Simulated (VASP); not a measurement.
# Cu5C2 in VASP: single point with r2SCAN+rVV10

Aim: the single point of Cu5C2 with r2SCAN+rVV10.

Program: VASP 6.6.1. These are calculated values, not measurements. Logs are shortened: lines on timing, memory, paths and dates and some standing lists are left out, and cuts for length are marked.

**1. The structure**

The cell holds a slab with vacuum, 7 atoms: a = 2.556 Å, b = 2.556 Å, c = 24.598 Å, α = 90.00°, β = 90.00°, γ = 120.00°.

The cell was built by a generator and needn't be a form met in nature.

**2. Single point, r2SCAN+rVV10**

Input file INCAR:

```
PREC = Accurate ; ENCUT = 520
EDIFF = 1E-6 ; ISMEAR = -1
SIGMA = 0.05 ; LREAL = F
LASPH = T ; NELM = 80
ALGO = Normal ; ISIF = 2
LWAVE = F ; LCHARG = T
METAGGA = R2SCAN ; LMIXTAU = T
LUSE_VDW = T ; IVDW_NL = 2
BPARAM = 11.95 ; CPARAM = 0.0093
LELF = T ; LVHAR = T
LVACPOTAV = T
```

Input file KPOINTS:

```
regular mesh
0
Gamma
  12 12 1
```

Input file POSCAR:

```
Cu5C2
1.0
    2.5560000000      0.0000000000      0.0000000000
   -1.2780000000      2.2135609321      0.0000000000
    0.0000000000      0.0000000000     24.5980000000
Cu C
5 2
Direct
    0.0000000000      0.0000000000      0.2642491259
    0.3333333333      0.6666666667      0.3490934222
    0.6666666667      0.3333333333      0.4339377185
    0.0000000000      0.0000000000      0.5187820148
    0.3333333333      0.6666666667      0.6036263111
    0.3333333333      0.6666666667      0.7357508741
    0.6666666667      0.3333333333      0.7357508741
```

Potentials or basis: VASP PAW PBE potentials, release 64 (Cu, C).

The run is started by

```sh
cat potpaw_PBE.64/Cu/POTCAR potpaw_PBE.64/C/POTCAR > POTCAR
mpirun -np 1 vasp_std > vasp.out
```

OUTCAR:

```text
PREC = Accurate
   ENCUT = 520
   EDIFF = 1E-6
   ISMEAR = -1
   LREAL = F
   LASPH = T
   NELM = 80
   ISIF = 2
   METAGGA = R2SCAN
   IVDW_NL = 2
   BPARAM = 11.95

 ion  position               nearest neighbor table
   1  0.000  0.000  0.264-   2 2.56   2 2.56   2 2.56
   2  0.333  0.667  0.349-   1 2.56   3 2.56   3 2.56   1 2.56   1 2.56   3 2.56
   3  0.667  0.333  0.434-   2 2.56   4 2.56   2 2.56   4 2.56   4 2.56   2 2.56
   4  0.000  0.000  0.519-   5 2.56   3 2.56   5 2.56   3 2.56   5 2.56   3 2.56
   5  0.333  0.667  0.604-   4 2.56   4 2.56   4 2.56
   6  0.333  0.667  0.736-   7 1.48   7 1.48   7 1.48
   7  0.667  0.333  0.736-   6 1.48   6 1.48   6 1.48

  LATTYP: Found a hexagonal cell.
 ALAT       =     2.5560000000
 C/A-ratio  =     9.6236306729

  Lattice vectors:

 A1 = (   2.5560000000,   0.0000000000,   0.0000000000)
 A2 = (  -1.2780000000,   2.2135609321,   0.0000000000)
 A3 = (   0.0000000000,   0.0000000000,  24.5980000000)

Analysis of symmetry for initial positions (statically):
=====================================================================
 Subroutine PRICEL returns:
 Original cell was already a primitive cell.

 Routine SETGRP: Setting up the symmetry group for a
 hexagonal supercell.

 Subroutine GETGRP returns: Found  6 space group operations
 (whereof  6 operations were pure point group operations)
 out of a pool of 24 trial point group operations.

The static configuration has the point symmetry C_3v.

Analysis of symmetry for dynamics (positions and initial velocities):
=====================================================================
 Subroutine PRICEL returns:
 Original cell was already a primitive cell.

 Routine SETGRP: Setting up the symmetry group for a
 hexagonal supercell.

 Subroutine GETGRP returns: Found  6 space group operations
 (whereof  6 operations were pure point group operations)
 out of a pool of 24 trial point group operations.

The dynamic configuration has the point symmetry C_3v.

 Subroutine INISYM returns: Found  6 space group operations
 (whereof  6 operations are pure point group operations),
 and found     1 'primitive' translations

----------------------------------------------------------------------------------------

                                     Primitive cell

  volume of cell :     139.1721

  direct lattice vectors                    reciprocal lattice vectors
     2.556000000  0.000000000  0.000000000     0.391236307  0.225880387  0.000000000
    -1.278000000  2.213560932  0.000000000     0.000000000  0.451760774  0.000000000
     0.000000000  0.000000000 24.598000000     0.000000000  0.000000000  0.040653712

  length of vectors
     2.556000000  2.556000000 24.598000000     0.451760774  0.451760774  0.040653712

  position of ions in fractional coordinates (direct lattice)
     0.000000000  0.000000000  0.264249126
     0.333333333  0.666666667  0.349093422
     0.666666667  0.333333333  0.433937718
     0.000000000  0.000000000  0.518782015
     0.333333333  0.666666667  0.603626311
     0.333333333  0.666666667  0.735750874
     0.666666667  0.333333333  0.735750874

  ion indices of the primitive-cell ions
   primitive index   ion index
                 1           1
                 2           2
                 3           3
                 4           4
                 5           5
                 6           6
                 7           7

----------------------------------------------------------------------------------------

 KPOINTS: regular mesh

Automatic generation of k-mesh.
 Grid dimensions read from file:
 generate k-points for:   12   12    1

 Generating k-lattice:

  Cartesian coordinates                     Fractional coordinates (reciprocal lattice)
     0.032603026  0.018823366  0.000000000     0.083333333  0.000000000  0.000000000
     0.000000000  0.037646731  0.000000000     0.000000000  0.083333333  0.000000000
     0.000000000  0.000000000  0.040653712     0.000000000  0.000000000  1.000000000

  Length of vectors
     0.037646731  0.037646731  0.040653712

  Shift w.r.t. Gamma in fractional coordinates (k-lattice)
     0.000000000  0.000000000  0.000000000

 Subroutine IBZKPT returns following result:
 ===========================================

 Found     19 irreducible k-points:

 Following reciprocal coordinates:
            Coordinates               Weight
  0.000000  0.000000  0.000000      1.000000
  0.083333 -0.000000  0.000000      6.000000
  0.166667 -0.000000  0.000000      6.000000
  0.250000 -0.000000  0.000000      6.000000
  0.333333  0.000000  0.000000      6.000000
  0.416667 -0.000000  0.000000      6.000000
[... 11 lines left out ...]
  0.333333  0.250000  0.000000     12.000000
  0.333333  0.333333  0.000000      2.000000
   k-points           NKPTS =     19   k-points in BZ     NKDIM =     19   number of bands    NBANDS=     37
   number of dos      NEDOS =    301   number of ions     NIONS =      7
   total plane-waves  NPLWV =  76800
   dimension x,y,z NGX =    20 NGY =   20 NGZ =  192
   dimension x,y,z NGXF=    40 NGYF=   40 NGZF=  384
   ions per type =               5   2
   NGX,Y,Z   is equivalent  to a cutoff of  13.01, 13.01, 12.98 a.u.
   NGXF,Y,Z  is equivalent  to a cutoff of  26.02, 26.02, 25.95 a.u.
 SYSTEM =  unknown system
   PREC   = accura    normal or accurate (medium, high low for compatibility)
   ISTART =      0    job   : 0-new  1-cont  2-samecut
   ICHARG =      2    charge: 1-file 2-atom 10-const
   ISPIN  =      1    spin polarized calculation?
   LNONCOLLINEAR =      F non collinear calculations
   LSORBIT =      F    spin-orbit coupling
   LASPH  =      T    aspherical Exc in radial PAW
   ENCUT  =  520.0 eV  38.22 Ry    6.18 a.u.   4.75  4.75 45.74*2*pi/ulx,y,z
   NELM   =     80;   NELMIN=  2; NELMDL= -5     # of ELM steps
   EDIFF  = 0.1E-05   stopping-criterion for ELM
   LREAL  =      F    real-space projection
   EDIFFG = 0.1E-04   stopping-criterion for IOM
   NSW    =      0    number of steps for IOM
   IBRION =     -1    ionic relax: 0-MD 1-quasi-New 2-CG
   NFREE  =      0    steps in history (QN), initial steepest desc. (CG)
   ISIF   =      2    stress and relaxation
   ISYM   =      2    0-nonsym 1-usesym 2-fastsym
   POTIM  = 0.5000    time-step for ionic-motion
   TEBEG  =    0.0;   TEEND  =   0.0 temperature during run
   PSTRESS=    0.0 pullay stress
   NELECT =      63.0000    total number of electrons
   NUPDOWN=      -1.0000    fix difference up-down
   EMIN   =  10.00;   EMAX   =-10.00  energy-range for DOS
   EFERMI =   0.00;   METHOD = LEGACY
   ISMEAR =    -1;   SIGMA  =   0.05  broadening in eV -4-tet -1-fermi 0-gaus
   EFERMI_NEDOS =   21; number of points for ismear=-14 and -15
   IALGO  =     38    algorithm
   IMIX   =      4    mixing-type and parameters
     AMIX     =   0.40;   BMIX     =  1.00
     AMIX_MAG =   1.60;   BMIX_MAG =  1.00
  volume/ion in A,a.u.               =      19.88       134.17
  Fermi-wavevector in a.u.,A,eV,Ry     =   1.257007  2.375398 21.498105  1.580066
  Thomas-Fermi vector in A             =   2.390687
   LORBIT       =      0    0 simple, 1 ext, 2 COOP (PROOUT), +10 PAW based schemes
   METAGGA = R2SCAN    functional components
   LHFCALC =     F    Hartree Fock is set to
   AEXX    =    0.0000 exact exchange contribution
   IVDW_NL    =     2    kernel type
   BPARAM     =11.9500
   IVDW    =     0    specifies the selected vdW correction
   LEPSILON=     F    determine dielectric tensor
   LRPA    =     F    only Hartree local field effects (RPA)
 non-spin polarized calculation
  energy-cutoff  :      520.00
  volume of cell :      139.17
 maximum number of plane-waves:      3787
 NGX is ok and might be reduce to    20
   NGX =  9   NGY =  9   NGZ = 91

 number of electron      63.0000006 magnetization

 Free energy of the ion-electron system (eV)
  ---------------------------------------------------
  ext. energy  EPLUGINS =         0.00000000
  ---------------------------------------------------
  free energy    TOTEN  =       -70.87183885 eV

  energy without entropy =      -70.85786905  energy(sigma->0) =      -70.86485395

 E-fermi :   1.5937     XC(G=0):  -7.9977

 val. band max:        1.5586196135   @ k =   0.1667   0.1667   0.0000
 cond. band min:       1.6408121217   @ k =   0.2500   0.0833   0.0000
 fundamental gap:      0.0821925082
 Fermi energy:         1.5936506271

 k-point     1 :       0.0000    0.0000    0.0000
  band No.  band energies     occupation
      1     -18.4460      2.00000
      2      -7.7378      2.00000
      3      -6.8819      2.00000
      4      -6.1215      2.00000
      5      -5.3857      2.00000
      6      -4.1531      2.00000
[... 29 lines left out ...]
     36       5.8589      0.00000
     37       6.2675      0.00000

 k-point     2 :       0.0833   -0.0000    0.0000
  band No.  band energies     occupation
      1     -18.2833      2.00000
      2      -7.5063      2.00000
      3      -6.6579      2.00000
      4      -5.9264      2.00000
      5      -5.1789      2.00000
      6      -3.9657      2.00000
[... 29 lines left out ...]
     36       6.0563      0.00000
     37       6.4681      0.00000

 k-point     3 :       0.1667   -0.0000    0.0000
  band No.  band energies     occupation
      1     -17.7972      2.00000
      2      -6.8291      2.00000
      3      -6.0089      2.00000
      4      -5.3516      2.00000
      5      -4.5974      2.00000
      6      -4.1696      2.00000
[... 29 lines left out ...]
     36       6.6414      0.00000
     37       7.0705      0.00000
[... 561 lines left out ...]
 k-point    18 :       0.3333    0.2500    0.0000
  band No.  band energies     occupation
      1     -12.8730      2.00000
      2     -10.9301      2.00000
      3      -8.1356      2.00000
      4      -2.7424      2.00000
      5      -2.7340      2.00000
      6      -2.5786      2.00000
[... 29 lines left out ...]
     36       6.8974      0.00000
     37       7.8700      0.00000

 k-point    19 :       0.3333    0.3333    0.0000
  band No.  band energies     occupation
      1     -11.7050      2.00000
      2     -11.7023      2.00000
      3      -8.8573      2.00000
      4      -2.5016      2.00000
      5      -2.4521      2.00000
      6      -2.4464      2.00000
[... 29 lines left out ...]
     36       6.2021      0.00000
     37       7.2381      0.00000

------------------------ aborting loop because EDIFF is reached ----------------------------------------

  FORCE on cell =-STRESS in cart. coord.  units (eV):
  Direction    XX          YY          ZZ          XY          YZ          ZX
  --------------------------------------------------------------------------------------
  -------------------------------------------------------------------------------------
  Total       -3.7397028     -3.7397028      1.7403904      0.0000000     -0.0000000      0.0000000
  in kB      -43.0522197    -43.0522197     20.0357287      0.0000000     -0.0000000      0.0000000
  external PRESSURE =     -22.0229036 kB  Pullay stress =       0.0000000 kB

 VOLUME and BASIS-vectors are now :
 -----------------------------------------------------------------------------
  energy-cutoff  :      520.00
  volume of cell :      139.17
      direct lattice vectors                 reciprocal lattice vectors
     2.556000000  0.000000000  0.000000000     0.391236307  0.225880387  0.000000000
    -1.278000000  2.213560932  0.000000000     0.000000000  0.451760774  0.000000000
     0.000000000  0.000000000 24.598000000     0.000000000  0.000000000  0.040653712

 POSITION                                       TOTAL-FORCE (eV/Angst)
 -----------------------------------------------------------------------------------
      0.00000      0.00000      6.50000         0.000000     -0.000000      0.267459
     -0.00000      1.47571      8.58700        -0.000000      0.000000      0.005340
      1.27800      0.73785     10.67400        -0.000000      0.000000      0.005765
      0.00000      0.00000     12.76100         0.000000      0.000000      0.044471
     -0.00000      1.47571     14.84800         0.000000      0.000000     -0.328941
     -0.00000      1.47571     18.09800         0.000000      0.000000     -0.015142
      1.27800      0.73785     18.09800        -0.000000      0.000000      0.021047
 -----------------------------------------------------------------------------------
    total drift:                                0.000007     -0.000003     -0.047328

  FREE ENERGIE OF THE ION-ELECTRON SYSTEM (eV)
  ---------------------------------------------------
  free  energy   TOTEN  =       -70.8718388524 eV

  energy  without entropy=      -70.8578690468  energy(sigma->0) =      -70.86485395
```

Run time: 33 min. Hardware: 1 thread of Intel Xeon Platinum 8259CL at 2.50GHz (Skylake/Cascade Lake), shared host; peak memory 0.6 GiB.

What came out:

| Quantity | Value |
| --- | --- |
| Free energy | -70.8718 eV |
| Largest force | 0.329 eV/Å |
| Band gap on the k mesh | none (metal or under the smearing width) |

Forces in eV/Å, atoms in the order of the input:
```
Cu   0.000  0.000  0.267
Cu   0.000  0.000  0.005
Cu   0.000  0.000  0.006
Cu   0.000  0.000  0.044
Cu   0.000  0.000 -0.329
C    0.000  0.000 -0.015
C    0.000  0.000  0.021
```

Caveat: the PAW data sets were made with another functional, which shifts forces and pressure a little.
